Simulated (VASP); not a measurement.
Level of theory: PBE GGA, VASP's PBE PAW potentials (set 64) (plane waves; VASP 6.6.1).

The input files of a VASP run:

**KPOINTS**
```
Automatic mesh
0
Gamma
12 12 12
0 0 0
```

INCAR:
```
! general
SYSTEM   =  Rh
PREC     =  Accurate
ENCUT    =  300
LREAL    =  .False.
LASPH    =  .True.

! electronic loop
EDIFF    =  1E-6
NELM     =  100
ALGO     =  Normal
LMAXMIX  =  4

! smearing
ISMEAR   =  0
SIGMA    =  0.2

! functional
GGA      =  PE

! ions
ISIF     =  2

! output
LWAVE    =  .False.
LCHARG   =  .False.
```

**POSCAR**
```
Rh
1
    0.0000000000     1.8595970000     1.8595970000
    1.8595970000     0.0000000000     1.8595970000
    1.8595970000     1.8595970000     0.0000000000
Rh
1
Direct
  0.0000000000   0.0000000000   0.0000000000
```

KPOINTS_OPT:
```
k-points along high-symmetry lines
10
Line-mode
Reciprocal
  0.000000   0.000000   0.000000 ! GAMMA
  0.500000   0.000000   0.500000 ! X

  0.500000   0.000000   0.500000 ! X
  0.625000   0.250000   0.625000 ! U

  0.375000   0.375000   0.750000 ! K
  0.000000   0.000000   0.000000 ! GAMMA

  0.000000   0.000000   0.000000 ! GAMMA
  0.500000   0.500000   0.500000 ! L

  0.500000   0.500000   0.500000 ! L
  0.500000   0.250000   0.750000 ! W

  0.500000   0.250000   0.750000 ! W
  0.500000   0.000000   0.500000 ! X
```

POTCAR, in this order: Rh_pv (PBE.64 set). Program: vasp_std.

### Question
What will the output report for the number of irreducible k-points (NKPTS), largest plane-wave count, number of space-group operations, FFT grid (NGX, NGY, NGZ)?

### Answer

| Property | Result |
|---|---|
| number of irreducible k-points (NKPTS) | 72 |
| largest plane-wave count | 169 |
| number of space-group operations | 48 |
| FFT grid (NGX, NGY, NGZ) | 16 × 16 × 16 |

The structure is fcc Rh from a computed database, with the cell scaled to below its equilibrium volume, so the crystal is under compression. The cell was not relaxed at this level.
